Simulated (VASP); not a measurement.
These are PBEsol GGA, VASP's PBE PAW potentials (set 64) (plane waves; VASP 6.6.1) values and carry that method's errors.

A VASP calculation is set up with these files.

### POSCAR
```
Co2Si
1
    3.6710455373     0.0000000000     0.0000000000
    0.0000000000     4.8012914230     0.0000000000
    0.0000000000     0.0000000000     6.9664944785
Co Si
8 4
Direct
  0.2500000000   0.5377985009   0.7807026695
  0.2500000000   0.0377985009   0.7192973305
  0.7500000000   0.4622014991   0.2192973305
  0.7500000000   0.9622014991   0.2807026695
  0.2500000000   0.1739638476   0.0649673165
  0.2500000000   0.6739638476   0.4350326835
  0.7500000000   0.8260361524   0.9350326835
  0.7500000000   0.3260361524   0.5649673165
  0.2500000000   0.7000137010   0.1050603697
  0.2500000000   0.2000137010   0.3949396303
  0.7500000000   0.2999862990   0.8949396303
  0.7500000000   0.7999862990   0.6050603697
```

**INCAR**
```
# general
SYSTEM =Co2Si
PREC   =Accurate
ENCUT  =400
LREAL  =F
LASPH  =T

# electronic loop
EDIFF  =1E-7
NELM   =100
ALGO   =Normal
LMAXMIX=4

# smearing
ISMEAR =-5

# functional
GGA    =PS

# spin
ISPIN  =2
MAGMOM =...

# ions
ISIF   =2

# output
LWAVE  =F
LCHARG =T
LORBIT =11
NEDOS  =601

# other
LEFG   =T
```

File KPOINTS:
```
Regular mesh
0
gamma
  9 7 5
```

POTCAR, in this order: Co Si (PBE.64 set). Program: vasp_std.

What VASP printed:

**OSZICAR**
```
       N       E                     dE             d eps       ncg     rms          rms(c)
DAV:   1     0.617739987700E+03    0.61774E+03   -0.31315E+04 12720   0.170E+03
DAV:   2    -0.349799956806E+02   -0.65272E+03   -0.63590E+03 12720   0.406E+02
DAV:   3    -0.100895985024E+03   -0.65916E+02   -0.60617E+02 13631   0.155E+02
DAV:   4    -0.105321703771E+03   -0.44257E+01   -0.43252E+01 15693   0.402E+01
DAV:   5    -0.105484398635E+03   -0.16269E+00   -0.16238E+00 17277   0.699E+00    0.394E+01
DAV:   6    -0.107144625072E+03   -0.16602E+01   -0.31243E+02 16525   0.156E+02    0.338E+01
DAV:   7    -0.969740583675E+02    0.10171E+02   -0.12429E+02 17041   0.159E+02    0.307E+01
DAV:   8    -0.921775403006E+02    0.47965E+01   -0.45579E+01 16468   0.103E+02    0.112E+01
DAV:   9    -0.916917904592E+02    0.48575E+00   -0.60148E+00 15308   0.333E+01    0.500E+00
DAV:  10    -0.914245945885E+02    0.26720E+00   -0.15188E+00 15320   0.128E+01    0.193E+00
DAV:  11    -0.914065564245E+02    0.18038E-01   -0.17461E-01 18802   0.402E+00    0.960E-01
DAV:  12    -0.914131833135E+02   -0.66269E-02   -0.32359E-02 17446   0.191E+00    0.752E-01
DAV:  13    -0.914187075809E+02   -0.55243E-02   -0.72586E-03 17166   0.679E-01    0.593E-01
DAV:  14    -0.914286487758E+02   -0.99412E-02   -0.20385E-02 19685   0.116E+00    0.330E-01
DAV:  15    -0.914304826866E+02   -0.18339E-02   -0.43557E-03 18692   0.553E-01    0.155E-01
DAV:  16    -0.914304180007E+02    0.64686E-04   -0.89069E-04 15333   0.328E-01    0.623E-02
DAV:  17    -0.914304435446E+02   -0.25544E-04   -0.11624E-04 17839   0.898E-02    0.281E-02
DAV:  18    -0.914304298358E+02    0.13709E-04   -0.25420E-05 17409   0.543E-02    0.110E-02
DAV:  19    -0.914304378663E+02   -0.80305E-05   -0.44015E-06 18022   0.165E-02    0.435E-03
DAV:  20    -0.914304335409E+02    0.43254E-05   -0.46323E-07 10772   0.822E-03    0.301E-03
DAV:  21    -0.914304391290E+02   -0.55881E-05   -0.13002E-07  7607   0.434E-03    0.159E-03
DAV:  22    -0.914304393513E+02   -0.22229E-06   -0.48525E-08  7415   0.191E-03    0.687E-04
DAV:  23    -0.914304393772E+02   -0.25986E-07   -0.41447E-08  7280   0.101E-03
   1 F= -.91430439E+02 E0= -.91430439E+02  d E =0.000000E+00  mag=     1.6576
```

### OUTCAR
```
------------------------ aborting loop because EDIFF is reached ----------------------------------------
  FORCE on cell =-STRESS in cart. coord.  units (eV):
  Direction    XX          YY          ZZ          XY          YZ          ZX
  --------------------------------------------------------------------------------------
  Total        0.0547962      0.0414108     -0.0075189      0.0000000      0.0000000      0.0000000
  in kB        0.7149880      0.5403342     -0.0981076      0.0000000      0.0000000      0.0000000
  external PRESSURE =       0.3857382 kB  Pullay stress =       0.0000000 kB
  volume of cell :      122.79
      direct lattice vectors                 reciprocal lattice vectors
     3.671045537  0.000000000  0.000000000     0.272401960  0.000000000  0.000000000
     0.000000000  4.801291423  0.000000000     0.000000000  0.208277297  0.000000000
     0.000000000  0.000000000  6.966494478     0.000000000  0.000000000  0.143544218
 POSITION                                       TOTAL-FORCE (eV/Angst)
 -----------------------------------------------------------------------------------
      0.91776      2.58213      5.43876         0.000000      0.010097      0.001260
      0.91776      0.18148      5.01098        -0.000000      0.010097     -0.001260
      2.75328      2.21916      1.52773        -0.000000     -0.010097     -0.001260
      2.75328      4.61981      1.95551        -0.000000     -0.010097      0.001260
      0.91776      0.83525      0.45259         0.000000     -0.001976      0.015235
      0.91776      3.23590      3.03065         0.000000     -0.001976     -0.015235
      2.75328      3.96604      6.51390        -0.000000      0.001976     -0.015235
      2.75328      1.56539      3.93584        -0.000000      0.001976      0.015235
      0.91776      3.36097      0.73190        -0.000000     -0.010137      0.002657
      0.91776      0.96032      2.75134        -0.000000     -0.010137     -0.002657
      2.75328      1.44032      6.23459        -0.000000      0.010137     -0.002657
      2.75328      3.84097      4.21515        -0.000000      0.010137      0.002657
 -----------------------------------------------------------------------------------
    total drift:                                0.000000      0.000000      0.000000
  FREE ENERGIE OF THE ION-ELECTRON SYSTEM (eV)
  ---------------------------------------------------
  free  energy   TOTEN  =       -91.4304393772 eV

  energy  without entropy=      -91.4304393772  energy(sigma->0) =      -91.43043938

 total charge

# of ion       s       p       d       tot
------------------------------------------
    1        0.458   0.604   7.476   8.539
    2        0.458   0.604   7.476   8.539
    3        0.458   0.604   7.476   8.539
    4        0.458   0.604   7.476   8.539
    5        0.475   0.629   7.531   8.636
    6        0.475   0.629   7.531   8.636
    7        0.475   0.629   7.531   8.636
    8        0.475   0.629   7.531   8.636
    9        0.732   0.927   0.000   1.660
   10        0.732   0.927   0.000   1.660
   11        0.732   0.927   0.000   1.660
   12        0.732   0.927   0.000   1.660
--------------------------------------------------
tot          6.663   8.642  60.031  75.336

 magnetization (x)

# of ion       s       p       d       tot
------------------------------------------
    1       -0.001  -0.005   0.290   0.285
    2       -0.001  -0.005   0.290   0.285
    3       -0.001  -0.005   0.290   0.285
    4       -0.001  -0.005   0.290   0.285
    5       -0.003  -0.008   0.173   0.163
    6       -0.003  -0.008   0.173   0.163
    7       -0.003  -0.008   0.173   0.163
    8       -0.003  -0.008   0.173   0.163
    9       -0.002  -0.010   0.000  -0.013
   10       -0.002  -0.010   0.000  -0.013
   11       -0.002  -0.010   0.000  -0.013
   12       -0.002  -0.010   0.000  -0.013
--------------------------------------------------
tot         -0.022  -0.094   1.855   1.738

 Electric field gradients after diagonalization (V/A^2)
 (convention: |V_zz| > |V_xx| > |V_yy|)
----------------------------------------------------------------------
 ion       V_xx      V_yy      V_zz     asymmetry (V_yy - V_xx)/ V_zz
----------------------------------------------------------------------
   1      -8.649    -1.749    10.397       0.664
   2      -8.649    -1.749    10.397       0.664
   3      -8.649    -1.749    10.397       0.664
   4      -8.649    -1.749    10.397       0.664
   5     -12.010    -7.222    19.232       0.249
   6     -12.010    -7.222    19.232       0.249
   7     -12.010    -7.222    19.232       0.249
   8     -12.010    -7.222    19.232       0.249
   9     -18.038   -12.731    30.769       0.172
  10     -18.038   -12.731    30.769       0.172
  11     -18.038   -12.731    30.769       0.172
  12     -18.038   -12.731    30.769       0.172
```
(Selected blocks of OUTCAR.)

For a metal the tetrahedron method with Blöchl corrections gives inexact stress and forces.

The compound is Co2Si in the sg62 structure. It was relaxed first, which changed the volume by -6 %. The run started spin-polarised and ended ferromagnetic, with small parallel moments on both Co sites.
